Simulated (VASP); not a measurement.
# Sc3MoS2 (an interface model) in VASP: a series of runs, part 3 of 3

VASP 6.6.1. The steps go on from the part before.

## Step 5: Relaxation of the atoms, PBEsol+D4

INCAR

```
ALGO     = Normal         # electronic algorithm
DIPOL    = 0.5 0.5 0.519
EDIFF    = 1E-6           # SCF threshold, eV
EDIFFG   = -0.08          # ionic threshold
ENCUT    = 520            # plane-wave cutoff, eV
GGA      = PS             # functional
IBRION   = 2              # ionic algorithm
IDIPOL   = 3            
ISIF     = 2              # what is computed and relaxed
ISMEAR   = 1              # smearing method
IVDW     = 13             # dispersion correction
LASPH    = True           # aspherical terms in the spheres
LCHARG   = False          # write CHGCAR
LDIPOL   = True         
LREAL    = False          # projectors in reciprocal space
LWAVE    = False          # write WAVECAR
NELM     = 100            # most SCF steps
NSW      = 80             # ionic steps
PREC     = Accurate       # precision mode
SIGMA    = 0.1            # smearing width, eV
```

KPOINTS

```
k-points
0
Gamma
  8 8 1
```

POSCAR

```
Sc3MoS2
1.0
    3.1251716968      0.0000000000      0.0000000000
   -1.5625858484      2.7064780510      0.0000000000
    0.0000000000      0.0000000000     25.0826816454
Sc S Mo
3 2 1
Selective dynamics
Direct
    0.3333330000      0.6666670000      0.2790770181  F F F
    0.6666670000      0.3333330000      0.3799968822  T T T
    0.3333330000      0.6666670000      0.4809167463  T T T
    0.6666660000      0.3333340000      0.5965343681  T T T
    0.6666660000      0.3333340000      0.7209229819  T T T
    0.3333330000      0.6666670000      0.6587286750  T T T
```

Potentials or basis: VASP PAW PBE potentials, release 64 (Sc_sv, S, Mo_sv).

Started as:

```sh
$ cat potpaw_PBE.64/Sc_sv/POTCAR potpaw_PBE.64/S/POTCAR potpaw_PBE.64/Mo_sv/POTCAR > POTCAR
$ mpirun -np 1 vasp_std > vasp.out
```

OUTCAR:

```text
EDIFF = 1E-6
   EDIFFG = -0.08
   ENCUT = 520
   GGA = PS
   IBRION = 2
   ISIF = 2
   ISMEAR = 1
   IVDW = 13
   LASPH = True
   LREAL = False
   NELM = 100
   NSW = 80
   PREC = Accurate

 ion  position               nearest neighbor table
   1  0.333  0.667  0.279-   2 3.11   2 3.11   2 3.11
   2  0.667  0.333  0.380-   1 3.11   3 3.11   1 3.11   3 3.11   1 3.11   3 3.11
   3  0.333  0.667  0.481-   2 3.11   2 3.11   2 3.11
   4  0.667  0.333  0.597-   6 2.39   6 2.39   6 2.39
   5  0.667  0.333  0.721-   6 2.39   6 2.39   6 2.39
   6  0.333  0.667  0.659-   4 2.39   5 2.39   4 2.39   5 2.39   4 2.39   5 2.39

  LATTYP: Found a hexagonal cell.
 ALAT       =     3.1251716968
 C/A-ratio  =     8.0260171533

  Lattice vectors:

 A1 = (   3.1251716968,   0.0000000000,   0.0000000000)
 A2 = (  -1.5625858484,   2.7064780510,   0.0000000000)
 A3 = (   0.0000000000,   0.0000000000,  25.0826816454)

Analysis of symmetry for initial positions (statically):
=====================================================================
 Subroutine PRICEL returns:
 Original cell was already a primitive cell.

 Routine SETGRP: Setting up the symmetry group for a
 hexagonal supercell.

 Subroutine GETGRP returns: Found  6 space group operations
 (whereof  6 operations were pure point group operations)
 out of a pool of 24 trial point group operations.

The static configuration has the point symmetry C_3v.

Analysis of symmetry for dynamics (positions and initial velocities):
=====================================================================
 Subroutine PRICEL returns:
 Original cell was already a primitive cell.

 Routine SETGRP: Setting up the symmetry group for a
 hexagonal supercell.

 Subroutine GETGRP returns: Found  6 space group operations
 (whereof  6 operations were pure point group operations)
 out of a pool of 24 trial point group operations.

The dynamic configuration has the point symmetry C_3v.

Analysis of constrained symmetry for selective dynamics:
=====================================================================
 Subroutine PRICEL returns:
 Original cell was already a primitive cell.

 Routine SETGRP: Setting up the symmetry group for a
 hexagonal supercell.

 Subroutine GETGRP returns: Found  6 space group operations
 (whereof  6 operations were pure point group operations)
 out of a pool of 24 trial point group operations.

The constrained configuration has the point symmetry C_3v.

 Subroutine INISYM returns: Found  6 space group operations
 (whereof  6 operations are pure point group operations),
 and found     1 'primitive' translations

----------------------------------------------------------------------------------------

                                     Primitive cell

  volume of cell :     212.1546

  direct lattice vectors                    reciprocal lattice vectors
     3.125171697  0.000000000  0.000000000     0.319982419  0.184741938  0.000000000
    -1.562585848  2.706478051  0.000000000     0.000000000  0.369483876  0.000000000
[... 65 lines left out ...]
   ions per type =               3   2   1
   NGX,Y,Z   is equivalent  to a cutoff of  12.77, 12.77, 12.73 a.u.
   NGXF,Y,Z  is equivalent  to a cutoff of  25.53, 25.53, 25.45 a.u.
 SYSTEM =  unknown system
   PREC   = accura    normal or accurate (medium, high low for compatibility)
   ISTART =      0    job   : 0-new  1-cont  2-samecut
   ICHARG =      2    charge: 1-file 2-atom 10-const
   ISPIN  =      1    spin polarized calculation?
   LNONCOLLINEAR =      F non collinear calculations
   LSORBIT =      F    spin-orbit coupling
   LASPH  =      T    aspherical Exc in radial PAW
   ENCUT  =  520.0 eV  38.22 Ry    6.18 a.u.   5.81  5.81 46.64*2*pi/ulx,y,z
   NELM   =    100;   NELMIN=  2; NELMDL= -5     # of ELM steps
   EDIFF  = 0.1E-05   stopping-criterion for ELM
   LREAL  =      F    real-space projection
   EDIFFG = -.8E-01   stopping-criterion for IOM
   NSW    =     80    number of steps for IOM
   IBRION =      2    ionic relax: 0-MD 1-quasi-New 2-CG
   NFREE  =      1    steps in history (QN), initial steepest desc. (CG)
   ISIF   =      2    stress and relaxation
   ISYM   =      2    0-nonsym 1-usesym 2-fastsym
   POTIM  = 0.5000    time-step for ionic-motion
   TEBEG  =    0.0;   TEEND  =   0.0 temperature during run
   PSTRESS=    0.0 pullay stress
   NELECT =      59.0000    total number of electrons
   NUPDOWN=      -1.0000    fix difference up-down
   EMIN   =  10.00;   EMAX   =-10.00  energy-range for DOS
   EFERMI =   0.00;   METHOD = LEGACY
   ISMEAR =     1;   SIGMA  =   0.10  broadening in eV -4-tet -1-fermi 0-gaus
   EFERMI_NEDOS =   21; number of points for ismear=-14 and -15
   IALGO  =     38    algorithm
   IMIX   =      4    mixing-type and parameters
     AMIX     =   0.40;   BMIX     =  1.00
     AMIX_MAG =   1.60;   BMIX_MAG =  1.00
  volume/ion in A,a.u.               =      35.36       238.61
  Fermi-wavevector in a.u.,A,eV,Ry     =   1.068582  2.019328 15.536064  1.141869
  Thomas-Fermi vector in A             =   2.204235
   LORBIT       =      0    0 simple, 1 ext, 2 COOP (PROOUT), +10 PAW based schemes
   GGA     = PS    functional components
   LHFCALC =     F    Hartree Fock is set to
   AEXX    =    0.0000 exact exchange contribution
   IVDW    =    13    specifies the selected vdW correction
   LEPSILON=     F    determine dielectric tensor
   LRPA    =     F    only Hartree local field effects (RPA)
 conjugate gradient relaxation of ions
 non-spin polarized calculation
 Methfessel and Paxton  Order N= 1 SIGMA  =   0.10
  energy-cutoff  :      520.00
  volume of cell :      212.15
 maximum number of plane-waves:      5736
 NGX is ok and might be reduce to    24
   NGX = 11   NGY = 11   NGZ = 93

--------------------------------------- Ionic step        1  -------------------------------------------

 number of electron      59.0000011 magnetization

 Free energy of the ion-electron system (eV)
  ---------------------------------------------------
  ext. energy  EPLUGINS =         0.00000000
  ---------------------------------------------------
  free energy    TOTEN  =       -42.11495127 eV

  energy without entropy =      -42.11644152  energy(sigma->0) =      -42.11544802

------------------------ aborting loop because EDIFF is reached ----------------------------------------

  DFT-D4 for vdW energy calculation

  Edisp (eV):   -1.07155
[... 117 lines left out ...]
  FREE ENERGIE OF THE ION-ELECTRON SYSTEM (eV)
  ---------------------------------------------------
  free  energy   TOTEN  =       -43.2420467141 eV

  energy  without entropy=      -43.2400611477  energy(sigma->0) =      -43.24138486

 dipolmoment           0.000000      0.000000     -0.075702 electrons x Angstroem

[... ionic steps 4 to 41 ...]

--------------------------------------- Ionic step       42  -------------------------------------------

 number of electron      59.0000007 magnetization

------------------------ aborting loop because EDIFF is reached ----------------------------------------
[... 83 lines left out ...]
--------------------------------------- Ionic step       44  -------------------------------------------

 number of electron      59.0000007 magnetization

 dipolmoment           0.000000      0.000000      0.045922 electrons x Angstroem

 Free energy of the ion-electron system (eV)
  ---------------------------------------------------
  ext. energy  EPLUGINS =         0.00000000
  ---------------------------------------------------
  free energy    TOTEN  =       -42.87331782 eV

  energy without entropy =      -42.86834639  energy(sigma->0) =      -42.87166068

 E-fermi :   1.6636     XC(G=0):  -6.3431

 val. band max:        1.6536527779   @ k =   0.3750   0.2500   0.0000
 cond. band min:       1.6736090335   @ k =   0.0000   0.0000   0.0000
 fundamental gap:      0.0199562556
 Fermi energy:         1.6635813748

 k-point     1 :       0.0000    0.0000    0.0000
  band No.  band energies     occupation
      1     -60.3529      2.00000
      2     -47.5666      2.00000
      3     -47.3305      2.00000
      4     -47.1065      2.00000
      5     -34.6168      2.00000
      6     -34.2761      2.00000
[... 369 lines left out ...]
     34       2.3348     -0.00000
     35       2.6671     -0.00000

------------------------ aborting loop because EDIFF is reached ----------------------------------------

 vacuum level on the upper side and lower side of the slab       (xc-potential included)         0.472        -0.607

  DFT-D4 for vdW energy calculation

  Edisp (eV):   -1.15246

  FORCE on cell =-STRESS in cart. coord.  units (eV):
  Direction    XX          YY          ZZ          XY          YZ          ZX
  --------------------------------------------------------------------------------------
  -------------------------------------------------------------------------------------
  Total       2.33843     2.33843    -0.62652    -0.00000     0.00000     0.00000
  in kB      17.65968    17.65968    -4.73147    -0.00000     0.00000     0.00000
  external pressure =       10.20 kB  Pullay stress =        0.00 kB
[... 21 lines left out ...]
  FREE ENERGIE OF THE ION-ELECTRON SYSTEM (eV)
  ---------------------------------------------------
  free  energy   TOTEN  =       -44.0257792007 eV

  energy  without entropy=      -44.0208077706  energy(sigma->0) =      -44.02412206

 reached required accuracy - stopping structural energy minimisation

 vacuum level on the upper side and lower side of the slab         6.257         5.121
```

Wall time 36 min (1 thread of Intel Xeon 6975P-C (Granite Rapids), shared host); peak memory 0.38 GiB.

Results:

* Free energy: -44.0258 eV
* Energy gained by relaxing: 139.9 meV/atom
* Ionic steps: 44
* Band gap on the k mesh: none (metal or under the smearing width)
* Dispersion energy per atom: -0.192 eV

Step by step:
| step | energy change (eV) | largest force (eV/Å) | pressure (GPa) |
| --- | --- | --- | --- |
| 1 | 0.0000 | 1.0298 | 0.62 |
| 3 | -0.0555 | 1.0390 | -0.48 |
| 5 | -0.1447 | 1.4514 | -2.07 |
| 7 | -0.2756 | 1.4337 | -2.32 |
| 9 | -0.4905 | 1.6549 | -0.59 |
| 11 | -0.5789 | 1.4289 | -1.72 |
| 13 | -0.6515 | 0.7430 | -0.50 |
| 15 | -0.6789 | 0.4155 | -0.25 |
| 17 | -0.7017 | 0.4407 | -0.16 |
| 19 | -0.7209 | 0.4691 | -0.07 |
| 21 | -0.7270 | 0.4696 | -0.16 |
| 23 | -0.7343 | 0.4592 | -0.08 |
| 25 | -0.7465 | 0.4411 | 0.04 |
| 27 | -0.7548 | 0.7233 | 0.76 |
| 29 | -0.7667 | 0.4439 | 0.57 |
| 31 | -0.7770 | 0.6565 | 1.64 |
| 33 | -0.7887 | 0.4208 | 1.22 |
| 35 | -0.8195 | 0.4983 | 1.12 |
| 37 | -0.8309 | 0.2135 | 1.07 |
| 39 | -0.8338 | 0.1792 | 0.99 |
| 41 | -0.8355 | 0.1831 | 0.86 |
| 43 | -0.8379 | 0.1517 | 0.96 |
| 44 | -0.8393 | 0.0495 | 1.02 |

Final structure:
```
Sc S Mo
1.0
     3.12517    0.00000    0.00000
    -1.56259    2.70648    0.00000
     0.00000    0.00000   25.08268
Sc S Mo
3 2 1
Cartesian
  0.0000 1.8043 7.0000
  1.5626 0.9022 9.5500
  0.0000 1.8043 12.2167
  1.5626 0.9022 14.0602
  1.5626 0.9022 17.2761
  0.0000 1.8043 15.7164
```

Caveat: the PAW data sets were made with another functional, which shifts forces and pressure a little; the relaxation stopped at a loose force limit of 0.08 eV/Å, so its end isn't a converged minimum.

## Step 6: The runs side by side

| task | cell | k mesh | atoms held fixed (from 0) | gap on the mesh (eV) | largest force (eV/Å) |
| --- | --- | --- | --- | --- | --- |
| single point | as given | 12 × 12 × 1 | - | none | 0.05 |
| relaxation of the atoms | atoms relaxed | 12 × 12 × 1 | [0] | none | - |
| single point | as given | 8 × 8 × 1 | - | none | 0.06 |
| relaxation of the atoms | atoms relaxed | 8 × 8 × 1 | [0] | none | - |

Alike in all rows: level PBEsol+D4; potentials or basis VASP PAW PBE potentials, release 64 (Sc_sv, S, Mo_sv); no spin polarisation; cutoff (eV) 520; smearing methfessel-paxton 0.1 eV.

Caveats: the PAW data sets were made with another functional, which shifts forces and pressure a little; the relaxation stopped at a loose force limit of 0.08 eV/Å, so its end isn't a converged minimum (some runs).

Total energies depend on the potentials used, so only differences within one code and one set of settings carry meaning.
